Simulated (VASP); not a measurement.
Method: PBEsol GGA, VASP's PBE PAW potentials (set 64) (plane waves; VASP).

Input for VASP

**INCAR**
```
SYSTEM = Cd4Se3Te
PREC = Accurate
ENCUT = 400
EDIFF = 1E-7
NELM = 100
ALGO = Normal
LREAL = .FALSE.
LASPH = .TRUE.
ISMEAR = 0
SIGMA = 0.05
GGA = PS
LMAXMIX = 4
LWAVE = .FALSE.
LCHARG = .FALSE.
LORBIT = 11
ICHARG = 11
```

### POSCAR
```
Cd4Se3Te
1
   -0.0000000000     3.0905482346     3.0905482346
    3.0905482346    -0.0000000000     3.0905482346
   12.3610350416    12.3610350416     0.0011578968
Cd Te Se
4 1 3
Direct
  0.0165011769   0.0165011769   0.9876241173
  0.9845311131   0.9845311131   0.2616016651
  0.9940742249   0.9940742249   0.5044443313
  0.0050391366   0.0050391366   0.7462206476
  0.2463963081   0.2463963081   0.0652027690
  0.2407280167   0.2407280167   0.3194539874
  0.2512477329   0.2512477329   0.5615642003
  0.2614822907   0.2614822907   0.8038882820
```

### KPOINTS
```
k-points along high-symmetry lines
12
Line-mode
Reciprocal
  0.000000   0.000000   0.000000 ! GAMMA
  0.000000   0.000000  -0.500000 ! T

  0.000000   0.000000  -0.500000 ! T
 -0.328125   0.328125  -0.500000 ! H_2

 -0.343750   0.328125  -0.187500 ! H_0
  0.000000   0.500000   0.500000 ! L

  0.000000   0.500000   0.500000 ! L
  0.000000   0.000000   0.000000 ! GAMMA

  0.000000   0.000000   0.000000 ! GAMMA
 -0.335938   0.335938   0.000000 ! S_0

 -0.335938   0.328125  -0.343750 ! S_2
 -0.500000   0.000000  -1.000000 ! F

 -0.500000   0.000000  -1.000000 ! F
  0.000000   0.000000   0.000000 ! GAMMA
```

POTCAR, in this order: Cd Te Se (PBE.64 set). Program: vasp_std. Read from the step before: CHGCAR.

What VASP printed:

**OUTCAR**
```
 ion  position               nearest neighbor table
   1  0.017  0.017  0.988-   8 2.62   5 2.76   5 2.76   5 2.76
   2  0.985  0.985  0.262-   6 2.66   6 2.66   6 2.66   5 2.80
   3  0.994  0.994  0.504-   6 2.64   7 2.65   7 2.65   7 2.65
   4  0.005  0.005  0.746-   7 2.64   8 2.65   8 2.65   8 2.65
   5  0.246  0.246  0.065-   1 2.76   1 2.76   1 2.76   2 2.80
   6  0.241  0.241  0.319-   3 2.64   2 2.66   2 2.66   2 2.66
   7  0.251  0.251  0.562-   4 2.64   3 2.65   3 2.65   3 2.65
   8  0.261  0.261  0.804-   1 2.62   4 2.65   4 2.65   4 2.65
  LATTYP: Found a trigonal (rhomboedric) cell.
 ALAT       =    14.4939812348
 COS(alpha) =     0.9545330667
 Subroutine PRICEL returns:
 Original cell was already a primitive cell.
 Subroutine GETGRP returns: Found  6 space group operations
The static configuration has the point symmetry C_3v.
The dynamic configuration has the point symmetry C_3v.
 Subroutine INISYM returns: Found  6 space group operations
   k-points           NKPTS =     84   k-points in BZ     NKDIM =     84   number of bands    NBANDS=     43
   number of dos      NEDOS =    301   number of ions     NIONS =      8
   total plane-waves  NPLWV = 108000
   dimension x,y,z NGX =    30 NGY =   30 NGZ =  120
   dimension x,y,z NGXF=    60 NGYF=   60 NGZF=  240
   ions per type =               4   1   3
   PREC   = accura    normal or accurate (medium, high low for compatibility)
   ISTART =      0    job   : 0-new  1-cont  2-samecut
   ICHARG =     11    charge: 1-file 2-atom 10-const
   ISPIN  =      1    spin polarized calculation?
   LNONCOLLINEAR =      F non collinear calculations
   LSORBIT =      F    spin-orbit coupling
   INIWAV =      1    electr: 0-lowe 1-rand  2-diag
   ENCUT  =  400.0 eV  29.40 Ry    5.42 a.u.   7.13  7.13 28.51*2*pi/ulx,y,z
   NELM   =    100;   NELMIN=  2; NELMDL= -5     # of ELM steps
   EDIFF  = 0.1E-06   stopping-criterion for ELM
   LREAL  =      F    real-space projection
   NLSPLINE    = F    spline interpolate recip. space projectors
   LMAXMIX     =    4 max onsite mixed and CHGCAR
   VOSKOWN=      0    Vosko Wilk Nusair interpolation
   EDIFFG = 0.1E-05   stopping-criterion for IOM
   NSW    =      0    number of steps for IOM
...
```

OSZICAR:
```
       N       E                     dE             d eps       ncg     rms          rms(c)
DAV:   1     0.435713914555E+03    0.43571E+03   -0.29873E+04  7224   0.122E+03
DAV:   2     0.591565816908E+01   -0.42980E+03   -0.42222E+03  8090   0.329E+02
DAV:   3    -0.195958684469E+02   -0.25512E+02   -0.25361E+02  8347   0.780E+01
DAV:   4    -0.199325682189E+02   -0.33670E+00   -0.33588E+00  8804   0.797E+00
DAV:   5    -0.199362699250E+02   -0.37017E-02   -0.37005E-02  8305   0.711E-01
DAV:   6    -0.199363560610E+02   -0.86136E-04   -0.86125E-04  8840   0.101E-01
DAV:   7    -0.199363589760E+02   -0.29150E-05   -0.29147E-05  8316   0.154E-02
DAV:   8    -0.199363590976E+02   -0.12164E-06   -0.12173E-06  6647   0.287E-03
DAV:   9    -0.199363591036E+02   -0.59335E-08   -0.57920E-08  5308   0.678E-04
   1 F= -.19936359E+02 E0= -.19932972E+02  d E =-.677414E-02
```

File OUTCAR:
```
 val. band max:        1.6646048214   @ k =   0.0000   0.0000  -0.0455

 cond. band min:       1.7394523262   @ k =   0.0000   0.0000  -0.0909



 k-point     1 :       0.0000    0.0000    0.0000
  band No.  band energies     occupation
      1     -11.4395      2.00000
      2     -11.2956      2.00000
      3     -11.1634      2.00000
      4      -9.5446      2.00000
      5      -6.8030      2.00000
      6      -6.8030      2.00000
      7      -6.7844      2.00000
      8      -6.7656      2.00000
      9      -6.7656      2.00000
     10      -6.7334      2.00000
     11      -6.7334      2.00000
     12      -6.6334      2.00000
     13      -6.6334      2.00000
     14      -6.6030      2.00000
     15      -6.5557      2.00000
     16      -6.4623      2.00000
     17      -6.4623      2.00000
     18      -6.4498      2.00000
     19      -6.4498      2.00000
     20      -6.4289      2.00000
     21      -6.4289      2.00000
     22      -6.3775      2.00000
     23      -6.3775      2.00000
     24      -6.1369      2.00000
     25      -3.2363      2.00000
     26      -1.5364      2.00000
     27      -1.5183      2.00000
     28       0.3049      2.00000
     29       0.3049      2.00000
     30       0.5812      2.00000
     31       0.5812      2.00000
     32       0.8258      2.00000
     33       0.8258      2.00000
     34       1.1721      2.00000
     35       1.6337      1.70579
     36       1.6337      1.70544
     37       1.6338      1.70403
     38       3.1095      0.00000
     39       3.1323      0.00000
     40       4.0615      0.00000
     41       6.3966      0.00000
     42       6.7247      0.00000
     43       6.7247      0.00000

 k-point     2 :       0.0000    0.0000   -0.0455
  band No.  band energies     occupation
      1     -11.4394      2.00000
      2     -11.2958      2.00000
      3     -11.1633      2.00000
      4      -9.5446      2.00000
      5      -6.8029      2.00000
      6      -6.8029      2.00000
...
```

The density is held fixed in this step, so its total energy and stress have no physical meaning. The printed valence band maximum and conduction band minimum don't span a gap: both are energies of band 37 at neighbouring k-points, told apart only by their smeared occupations. This band touches bands 35 and 36 at Γ, so PBEsol gives no gap here. Unless said otherwise, spin-orbit coupling is left out, though it shifts the bands of the heavy elements here.

The structure was generated: Cd4Se3Te was put into an ordered model structure (R3m), which need not be its known phase. It was relaxed first.
